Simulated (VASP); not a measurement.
Consider the following.

```xyz
2
Lattice="0.0000 2.2053 2.2053 2.2053 0.0000 2.2053 2.2053 2.2053 0.0000" Properties=species:S:1:pos:R:3 pbc="T T T"
Nb     0.0000     0.0000     0.0000
N      2.2053     2.2053     2.2053
```

All values below come from r2SCAN meta-GGA, VASP's PBE PAW potentials (set 64) (plane waves; VASP). Run with 520 eV cut-off, 16×16×16 Γ-centred mesh, tetrahedra with Blöchl corrections, potentials Nb_sv N.

Question: Tabulate the total density of states (states/eV per cell) against energy (eV; zero at the valence-band maximum or, without a gap, the Fermi level).

Answer: 
```
E (eV) | DOS (states/eV)
    -9.98 |  0.00
    -9.38 | # 0.05
    -8.90 | #### 0.32
    -8.30 | ########### 0.94
    -7.70 | ############# 1.12
    -7.22 | ################# 1.45
    -6.62 | ############################## 2.53
    -6.02 | ##################### 1.77
    -5.54 | ############ 1.04
    -4.94 | ####### 0.60
    -4.34 | ## 0.15
    -3.86 | ## 0.14
    -3.26 | ### 0.22
    -2.66 | #### 0.34
    -2.18 | ##### 0.45
    -1.58 | ####### 0.59
    -0.98 | ######## 0.70
    -0.50 | ########## 0.84
     0.10 | ########### 0.92
     0.70 | ############## 1.16
     1.18 | ################### 1.58
     1.78 | ############################ 2.40
     2.38 | #################### 1.69
     2.86 | ######### 0.77
     3.46 | ########## 0.83
```
Within 2 eV below the Fermi level the largest weight inside VASP's projection spheres is Nb d, then N p.

The compound is NbN in the rock salt structure, the cubic δ form, which competes with hexagonal ones. It was relaxed first. VASP warned that the highest band is occupied, so more bands are needed.
